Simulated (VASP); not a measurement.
Method: LDA (Ceperley-Alder, Perdew-Zunger), VASP's LDA PAW potentials (set 64) (plane waves; VASP).

VASP ran on this input.

**INCAR**
```
SYSTEM = C
PREC = Accurate
ENCUT = 620
EDIFF = 1E-6
NELM = 100
ALGO = Normal
LREAL = .FALSE.
LASPH = .TRUE.
ISMEAR = 0
SIGMA = 0.05
LWAVE = .FALSE.
LCHARG = .FALSE.
IBRION = 2
ISIF = 3
NSW = 30
EDIFFG = -0.01
LATTICE_CONSTRAINTS = .FALSE. .FALSE. .TRUE.
```

**KPOINTS**
```
Automatic
0
gamma
  9 9 6
0 0 0
```

File POSCAR:
```
C
1
    2.5504562006     0.0000000000     0.0000000000
    0.0000000000     2.5504562006     0.0000000000
    0.0000000000     0.0000000000     3.5139025829
C
4
Direct
  0.0000000000   0.0000000000   0.0000000000
  0.5000000000   0.0000000000   0.2500000000
  0.5000000000   0.5000000000   0.5000000000
  0.0000000000   0.5000000000   0.7500000000
```

POTCAR, in this order: C (LDA.64 set). Program: vasp_std.

The run wrote:

### OSZICAR
```
       N       E                     dE             d eps       ncg     rms          rms(c)
DAV:   1     0.342928567159E+02    0.34293E+02   -0.96794E+03  1440   0.150E+03
DAV:   2    -0.395300050804E+02   -0.73823E+02   -0.68516E+02  2048   0.232E+02
DAV:   3    -0.419822272515E+02   -0.24522E+01   -0.24353E+01  1856   0.407E+01
DAV:   4    -0.420081467847E+02   -0.25920E-01   -0.25869E-01  1828   0.446E+00
DAV:   5    -0.420085914382E+02   -0.44465E-03   -0.44210E-03  1780   0.533E-01    0.792E+00
DAV:   6    -0.408495231299E+02    0.11591E+01   -0.81154E-01  1624   0.704E+00    0.459E+00
DAV:   7    -0.404437440562E+02    0.40578E+00   -0.91939E-01  1656   0.759E+00    0.980E-01
DAV:   8    -0.404431059756E+02    0.63808E-03   -0.18128E-02  1772   0.115E+00    0.406E-02
DAV:   9    -0.404431027622E+02    0.32135E-05   -0.23911E-04  1748   0.136E-01    0.238E-02
DAV:  10    -0.404431077573E+02   -0.49951E-05   -0.85256E-06  1840   0.255E-02    0.453E-03
DAV:  11    -0.404431072342E+02    0.52309E-06   -0.10487E-06  1284   0.865E-03
   1 F= -.40443107E+02 E0= -.40443107E+02  d E =-.404431E+02
```

OUTCAR:
```
------------------------ aborting loop because EDIFF is reached ----------------------------------------
  FORCE on cell =-STRESS in cart. coord.  units (eV):
  Direction    XX          YY          ZZ          XY          YZ          ZX
  --------------------------------------------------------------------------------------
  Total       -3.3301671     -3.3301671     -0.0011769      0.0000000     -0.0000000      0.0000000
  in kB     -233.4270344   -233.4270344     -0.0824924      0.0000000     -0.0000000      0.0000000
  external PRESSURE =    -155.6455204 kB  Pullay stress =       0.0000000 kB
  volume of cell :       22.86
      direct lattice vectors                 reciprocal lattice vectors
     2.550456201  0.000000000  0.000000000     0.392086718  0.000000000  0.000000000
     0.000000000  2.550456201  0.000000000     0.000000000  0.392086718  0.000000000
     0.000000000  0.000000000  3.513902583     0.000000000  0.000000000  0.284583871
 POSITION                                       TOTAL-FORCE (eV/Angst)
 -----------------------------------------------------------------------------------
      0.00000      0.00000      0.00000        -0.000000     -0.000000     -0.000000
      1.27523      0.00000      0.87848         0.000000      0.000000      0.000000
      1.27523      1.27523      1.75695        -0.000000     -0.000000     -0.000000
      0.00000      1.27523      2.63543        -0.000000      0.000000     -0.000000
 -----------------------------------------------------------------------------------
    total drift:                                0.000000      0.000000     -0.000000
  FREE ENERGIE OF THE ION-ELECTRON SYSTEM (eV)
  ---------------------------------------------------
  free  energy   TOTEN  =       -40.4431072342 eV

  energy  without entropy=      -40.4431072342  energy(sigma->0) =      -40.44310723

 reached required accuracy - stopping structural energy minimisation
```
(Selected blocks of OUTCAR.)

The compound is C in the diamond structure. This cell is a film held at an in-plane strain of +2 % and +2 %.
